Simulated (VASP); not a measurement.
# KCrO3 (Pm-3m) in VASP: single point with r2SCAN+U

Aim: the single point of KCrO3 with r2SCAN+U.

Program: VASP 6.6.1. These are calculated values, not measurements. Logs are shortened: lines on timing, memory, paths and dates and some standing lists are left out, and cuts for length are marked.

### Step 1. The cell of the first run

It takes space group Pm-3m (No. 221, cubic). Conventional cell: a = 3.782 Å, b = 3.782 Å, c = 3.782 Å, α = 90.00°, β = 90.00°, γ = 90.00°. Within 2.5 Å of Cr (site symmetry m-3m) lie 6 O at 1.89 Å. O (site symmetry 4/mmm) has 2 Cr at 1.89 Å within 2.5 Å. K (site symmetry m-3m) has 12 O at 2.67 Å and 8 Cr at 3.28 Å within 3.5 Å.

### Step 2. Single point, r2SCAN+U, collinear spin, ferromagnetic start

POSCAR reads:

```
KCrO3
1.0
    3.7821345989      0.0000000000      0.0000000000
    0.0000000000      3.7821345989      0.0000000000
    0.0000000000      0.0000000000      3.7821345989
Cr O K
1 3 1
Direct
    0.0000000000      0.0000000000      0.0000000000
    0.5000000000      0.0000000000      0.0000000000
    0.0000000000      0.5000000000      0.0000000000
    0.0000000000      0.0000000000      0.5000000000
    0.5000000000      0.5000000000      0.5000000000
```

INCAR.step1 reads:

```
SYSTEM = KCrO3
  PREC = Accurate
  ENCUT = 520
  ISMEAR = 0
  SIGMA = 0.0248
  LREAL = .FALSE.
  LASPH = .TRUE.
  NELM = 150
  ISPIN = 2
  MAGMOM = 1 0 0 0 0
  LMAXMIX = 4
  LDAU = .TRUE.
  LDAUTYPE = 2
  LDAUL = 2 -1 -1
  LDAUU = 1.89 0 0
  LDAUJ = 0 0 0
  NBANDS = 32
  GGA = PE
  ALGO = Normal
  EDIFF = 1E-4
  LWAVE = .TRUE.
  LCHARG = .FALSE.
```

INCAR.step2 reads:

```
SYSTEM = KCrO3
  PREC = Accurate
  ENCUT = 520
  EDIFF = 1E-7
  ISMEAR = 0
  SIGMA = 0.0248
  LREAL = .FALSE.
  LASPH = .TRUE.
  NELM = 150
  ALGO = Normal
  ISIF = 2
  LWAVE = .FALSE.
  LCHARG = .TRUE.
  ISPIN = 2
  MAGMOM = 1 0 0 0 0
  LORBIT = 11
  LMAXMIX = 4
  LDAU = .TRUE.
  LDAUTYPE = 2
  LDAUL = 2 -1 -1
  LDAUU = 1.89 0 0
  LDAUJ = 0 0 0
  LDAUPRINT = 1
  METAGGA = R2SCAN
  LMIXTAU = .TRUE.
  LELF = .TRUE.
  LVHAR = .TRUE.
  NBANDS = 32
  ISTART = 1
```

KPOINTS reads:

```
regular mesh
0
G
  6 6 6
  0 0 0
```

Potentials or basis: VASP PAW PBE potentials, release 64 (Cr_pv, O, K_sv).

The run is started by

```bash
> cat potpaw_PBE.64/Cr_pv/POTCAR potpaw_PBE.64/O/POTCAR potpaw_PBE.64/K_sv/POTCAR > POTCAR
> cp INCAR.step1 INCAR
> mpirun -np 1 vasp_std > vasp.out
> cp INCAR.step2 INCAR
> mpirun -np 1 vasp_std > vasp.out
```

OUTCAR:

```text
SYSTEM = KCrO3
   PREC = Accurate
   ENCUT = 520
   EDIFF = 1E-7
   ISMEAR = 0
   LREAL = .FALSE.
   LASPH = .TRUE.
   NELM = 150
   ISIF = 2
   ISPIN = 2
   LORBIT = 11
   METAGGA = R2SCAN
   ISTART = 1

 ion  position               nearest neighbor table
   1  0.000  0.000  0.000-   2 1.89   3 1.89   4 1.89   4 1.89   3 1.89   2 1.89   5 3.28   5 3.28
                             5 3.28   5 3.28   5 3.28   5 3.28   5 3.28   5 3.28
   2  0.500  0.000  0.000-   1 1.89   1 1.89   5 2.67   5 2.67   5 2.67   5 2.67
   3  0.000  0.500  0.000-   1 1.89   1 1.89   5 2.67   5 2.67   5 2.67   5 2.67
   4  0.000  0.000  0.500-   1 1.89   1 1.89   5 2.67   5 2.67   5 2.67   5 2.67
   5  0.500  0.500  0.500-   2 2.67   3 2.67   4 2.67   2 2.67   3 2.67   2 2.67   4 2.67   2 2.67
                             3 2.67   4 2.67   3 2.67   4 2.67   1 3.28   1 3.28   1 3.28   1 3.28

  LATTYP: Found a simple cubic cell.
 ALAT       =     3.7821345989

  Lattice vectors:

 A1 = (   3.7821345989,   0.0000000000,   0.0000000000)
 A2 = (   0.0000000000,   3.7821345989,   0.0000000000)
 A3 = (   0.0000000000,   0.0000000000,   3.7821345989)

Analysis of symmetry for initial positions (statically):
=====================================================================
 Subroutine PRICEL returns:
 Original cell was already a primitive cell.

 Routine SETGRP: Setting up the symmetry group for a
 simple cubic supercell.

 Subroutine GETGRP returns: Found 48 space group operations
 (whereof 48 operations were pure point group operations)
 out of a pool of 48 trial point group operations.

The static configuration has the point symmetry O_h .

Analysis of symmetry for dynamics (positions and initial velocities):
=====================================================================
 Subroutine PRICEL returns:
 Original cell was already a primitive cell.

 Routine SETGRP: Setting up the symmetry group for a
 simple cubic supercell.

 Subroutine GETGRP returns: Found 48 space group operations
 (whereof 48 operations were pure point group operations)
 out of a pool of 48 trial point group operations.

The dynamic configuration has the point symmetry O_h .

Analysis of structural, dynamic, and magnetic symmetry:
=====================================================================
 Subroutine PRICEL returns:
 Original cell was already a primitive cell.

 Routine SETGRP: Setting up the symmetry group for a
 simple cubic supercell.

 Subroutine GETGRP returns: Found 48 space group operations
 (whereof 48 operations were pure point group operations)
 out of a pool of 48 trial point group operations.

The overall configuration has the point symmetry O_h .

 Subroutine INISYM returns: Found 48 space group operations
 (whereof 48 operations are pure point group operations),
 and found     1 'primitive' translations

----------------------------------------------------------------------------------------

                                     Primitive cell

  volume of cell :      54.1017

  direct lattice vectors                    reciprocal lattice vectors
     3.782134599  0.000000000  0.000000000     0.264400955  0.000000000  0.000000000
     0.000000000  3.782134599  0.000000000     0.000000000  0.264400955  0.000000000
     0.000000000  0.000000000  3.782134599     0.000000000  0.000000000  0.264400955

  length of vectors
     3.782134599  3.782134599  3.782134599     0.264400955  0.264400955  0.264400955

  position of ions in fractional coordinates (direct lattice)
     0.000000000  0.000000000  0.000000000
     0.500000000  0.000000000  0.000000000
     0.000000000  0.500000000  0.000000000
     0.000000000  0.000000000  0.500000000
     0.500000000  0.500000000  0.500000000

  ion indices of the primitive-cell ions
   primitive index   ion index
                 1           1
                 2           2
                 3           3
                 4           4
                 5           5

----------------------------------------------------------------------------------------

 KPOINTS: regular mesh

Automatic generation of k-mesh.
 Grid dimensions read from file:
[... 56 lines left out ...]
   LSORBIT =      F    spin-orbit coupling
   LASPH  =      T    aspherical Exc in radial PAW
   ENCUT  =  520.0 eV  38.22 Ry    6.18 a.u.   7.03  7.03  7.03*2*pi/ulx,y,z
   NELM   =    150;   NELMIN=  2; NELMDL=  0     # of ELM steps
   EDIFF  = 0.1E-06   stopping-criterion for ELM
   LREAL  =      F    real-space projection
   EDIFFG = 0.1E-05   stopping-criterion for IOM
   NSW    =      0    number of steps for IOM
   IBRION =     -1    ionic relax: 0-MD 1-quasi-New 2-CG
   NFREE  =      0    steps in history (QN), initial steepest desc. (CG)
   ISIF   =      2    stress and relaxation
   ISYM   =      2    0-nonsym 1-usesym 2-fastsym
   POTIM  = 0.5000    time-step for ionic-motion
   TEBEG  =    0.0;   TEEND  =   0.0 temperature during run
   PSTRESS=    0.0 pullay stress
   NELECT =      39.0000    total number of electrons
   NUPDOWN=      -1.0000    fix difference up-down
   EMIN   =  10.00;   EMAX   =-10.00  energy-range for DOS
   EFERMI =   0.00;   METHOD = LEGACY
   ISMEAR =     0;   SIGMA  =   0.02  broadening in eV -4-tet -1-fermi 0-gaus
   EFERMI_NEDOS =   21; number of points for ismear=-14 and -15
   IALGO  =     38    algorithm
   IMIX   =      4    mixing-type and parameters
     AMIX     =   0.40;   BMIX     =  1.00
     AMIX_MAG =   1.60;   BMIX_MAG =  1.00
  volume/ion in A,a.u.               =      10.82        73.02
  Fermi-wavevector in a.u.,A,eV,Ry     =   1.467887  2.773905 29.316381  2.154693
  Thomas-Fermi vector in A             =   2.583451
   LORBIT       =     11    0 simple, 1 ext, 2 COOP (PROOUT), +10 PAW based schemes
 LDA+U is selected, type is set to LDAUTYPE =  2
   angular momentum for each species LDAUL =     2   -1   -1
   U (eV)           for each species LDAUU =   1.9  0.0  0.0
   J (eV)           for each species LDAUJ =   0.0  0.0  0.0
   METAGGA = R2SCAN    functional components
   LHFCALC =     F    Hartree Fock is set to
   AEXX    =    0.0000 exact exchange contribution
   IVDW    =     0    specifies the selected vdW correction
   LEPSILON=     F    determine dielectric tensor
   LRPA    =     F    only Hartree local field effects (RPA)
 spin polarized calculation
 Gauss-broadening in eV      SIGMA  =   0.02
  energy-cutoff  :      520.00
  volume of cell :       54.10
 maximum number of plane-waves:      1472
   NGX = 15   NGY = 15   NGZ = 15

atom =   1  type =  1  l = 2

 onsite density matrix

spin component  1

  0.6478  0.0000 -0.0000 -0.0000 -0.0000
  0.0000  0.6478 -0.0000 -0.0000  0.0000
 -0.0000 -0.0000  0.4170 -0.0000 -0.0000
 -0.0000 -0.0000 -0.0000  0.6478  0.0000
 -0.0000  0.0000 -0.0000  0.0000  0.4170

spin component  2

  0.1436 -0.0000  0.0000 -0.0000  0.0000
 -0.0000  0.1436  0.0000  0.0000 -0.0000
  0.0000  0.0000  0.3431  0.0000 -0.0000
 -0.0000  0.0000  0.0000  0.1436 -0.0000
  0.0000 -0.0000 -0.0000 -0.0000  0.3431

 occupancies and eigenvectors

  o =  0.1436  v =  0.0000  0.0000  0.0000  0.0000  0.0000  1.0000  0.0015 -0.0000  0.0018 -0.0000      0.0000  0.0000  0.0000  0.0000  0.0000  0.0000  0.0000  0.0000  0.0000  0.0000
  o =  0.1436  v =  0.0000  0.0000  0.0000  0.0000  0.0000 -0.0016  0.9988  0.0000  0.0480 -0.0000      0.0000  0.0000  0.0000  0.0000  0.0000  0.0000  0.0000  0.0000  0.0000  0.0000
  o =  0.1436  v =  0.0000  0.0000  0.0000  0.0000  0.0000  0.0017  0.0480  0.0000 -0.9988 -0.0000      0.0000  0.0000  0.0000  0.0000  0.0000  0.0000  0.0000  0.0000  0.0000  0.0000
  o =  0.3431  v =  0.0000  0.0000  0.0000  0.0000  0.0000 -0.0000  0.0000 -1.0000 -0.0000  0.0062      0.0000  0.0000  0.0000  0.0000  0.0000  0.0000  0.0000  0.0000  0.0000  0.0000
  o =  0.3431  v =  0.0000  0.0000  0.0000  0.0000  0.0000  0.0000  0.0000  0.0062 -0.0000  1.0000      0.0000  0.0000  0.0000  0.0000  0.0000  0.0000  0.0000  0.0000  0.0000  0.0000
  o =  0.4170  v =  0.0000 -0.0000  0.0225 -0.0000  0.9997  0.0000  0.0000  0.0000  0.0000  0.0000      0.0000  0.0000  0.0000  0.0000  0.0000  0.0000  0.0000  0.0000  0.0000  0.0000
  o =  0.4170  v =  0.0000  0.0000 -0.9997 -0.0000  0.0225  0.0000  0.0000  0.0000  0.0000  0.0000      0.0000  0.0000  0.0000  0.0000  0.0000  0.0000  0.0000  0.0000  0.0000  0.0000
  o =  0.6478  v =  0.0000 -0.0195  0.0000 -0.9998 -0.0000  0.0000  0.0000  0.0000  0.0000  0.0000      0.0000  0.0000  0.0000  0.0000  0.0000  0.0000  0.0000  0.0000  0.0000  0.0000
  o =  0.6478  v =  0.0000 -0.9998 -0.0000  0.0195 -0.0000  0.0000  0.0000  0.0000  0.0000  0.0000      0.0000  0.0000  0.0000  0.0000  0.0000  0.0000  0.0000  0.0000  0.0000  0.0000
  o =  0.6478  v =  1.0000  0.0000  0.0000  0.0000  0.0000  0.0000  0.0000  0.0000  0.0000  0.0000      0.0000  0.0000  0.0000  0.0000  0.0000  0.0000  0.0000  0.0000  0.0000  0.0000

 number of electron      38.9999968 magnetization       1.0000019

 Free energy of the ion-electron system (eV)
  ---------------------------------------------------
  ext. energy  EPLUGINS =         0.00000000
  ---------------------------------------------------
  free energy    TOTEN  =       -46.01544121 eV

  energy without entropy =      -46.01414768  energy(sigma->0) =      -46.01479444

 E-fermi :   3.0704     XC(G=0): -12.1068

 val. band max:        3.0459350750   @ k =   0.3333   0.1667   0.1667
 cond. band min:       3.0766910638   @ k =   0.3333   0.3333   0.0000
 fundamental gap:      0.0307559887
 Fermi energy:         3.0704376154

 spin component 1

 k-point     1 :       0.0000    0.0000    0.0000
  band No.  band energies     occupation
      1     -44.1288      1.00000
      2     -44.1288      1.00000
      3     -44.1288      1.00000
      4     -25.4136      1.00000
      5     -16.1711      1.00000
      6     -14.8806      1.00000
[... 669 lines left out ...]
     30      16.4258      0.00000
     31      16.5593      0.00000
 Fermi energy:         3.0704376154

 spin component 2

 k-point     1 :       0.0000    0.0000    0.0000
  band No.  band energies     occupation
      1     -41.7465      1.00000
      2     -41.7465      1.00000
      3     -41.7464      1.00000
      4     -25.4341      1.00000
      5     -16.5615      1.00000
      6     -15.3168      1.00000
[... 669 lines left out ...]
     30      16.4195      0.00000
     31      16.5902      0.00000
 [bands above 31 left out]

------------------------ aborting loop because EDIFF is reached ----------------------------------------

  FORCE on cell =-STRESS in cart. coord.  units (eV):
  Direction    XX          YY          ZZ          XY          YZ          ZX
  --------------------------------------------------------------------------------------
  -------------------------------------------------------------------------------------
  Total        0.2081223      0.2081223      0.2081223     -0.0000000     -0.0000000     -0.0000000
  in kB        6.1633701      6.1633701      6.1633701     -0.0000000     -0.0000000     -0.0000000
  external PRESSURE =       6.1633701 kB  Pullay stress =       0.0000000 kB

 VOLUME and BASIS-vectors are now :
 -----------------------------------------------------------------------------
  energy-cutoff  :      520.00
  volume of cell :       54.10
      direct lattice vectors                 reciprocal lattice vectors
     3.782134599  0.000000000  0.000000000     0.264400955  0.000000000  0.000000000
     0.000000000  3.782134599  0.000000000     0.000000000  0.264400955  0.000000000
     0.000000000  0.000000000  3.782134599     0.000000000  0.000000000  0.264400955

 POSITION                                       TOTAL-FORCE (eV/Angst)
 -----------------------------------------------------------------------------------
      0.00000      0.00000      0.00000         0.000000      0.000000      0.000000
      1.89107      0.00000      0.00000         0.000000      0.000000      0.000000
      0.00000      1.89107      0.00000         0.000000      0.000000      0.000000
      0.00000      0.00000      1.89107         0.000000      0.000000      0.000000
      1.89107      1.89107      1.89107         0.000000      0.000000      0.000000
 -----------------------------------------------------------------------------------
    total drift:                                0.000000      0.000000     -0.000000

  FREE ENERGIE OF THE ION-ELECTRON SYSTEM (eV)
  ---------------------------------------------------
  free  energy   TOTEN  =       -46.0154412079 eV

  energy  without entropy=      -46.0141476777  energy(sigma->0) =      -46.01479444

 total charge

# of ion       s       p       d       tot
------------------------------------------
    1        0.914   6.482   3.856  11.252
    2        1.579   3.446   0.000   5.025
    3        1.579   3.446   0.000   5.025
    4        1.579   3.446   0.000   5.025
    5        1.968   5.713   0.060   7.741
--------------------------------------------------
tot          7.619  22.534   3.916  34.069

 magnetization (x)

# of ion       s       p       d       tot
------------------------------------------
    1        0.368   0.020   1.660   2.047
    2       -0.004  -0.209   0.000  -0.213
    3       -0.004  -0.209   0.000  -0.213
    4       -0.004  -0.209   0.000  -0.213
    5        0.000  -0.009   0.000  -0.009
--------------------------------------------------
tot          0.356  -0.616   1.660   1.400
```

Run time: 6.6 min. Hardware: 1 thread of AMD EPYC 7R43 (Zen 3), shared host; peak memory 0.18 GiB.

Results:

```yaml
Free_energy: -46.0154 eV
Pressure: 0.6 GPa
Band_gap_on_the_k_mesh: zero (filled and empty bands overlap)
Net_moment: 1.00 μB per cell
Site_moments: Cr +2.05; O -0.21; K -0.01 μB
Valence_electrons_inside_the_program's_atomic_spheres: Cr 11.25; O 5.03; K 7.74
```

Eigenvalues of the final occupation matrices:
| site | spin | trace | eigenvalues |
| --- | --- | --- | --- |
| site 1 d | 1 | 2.78 | 0.42 0.42 0.65 0.65 0.65 |
| site 1 d | 2 | 1.12 | 0.14 0.14 0.14 0.34 0.34 |

Caveat: the PAW data sets were made with another functional, which shifts forces and pressure a little; a cell with one magnetic atom can't hold antiferromagnetic order, which such compounds often take. The state reached can hang on the start; a lower one may exist.
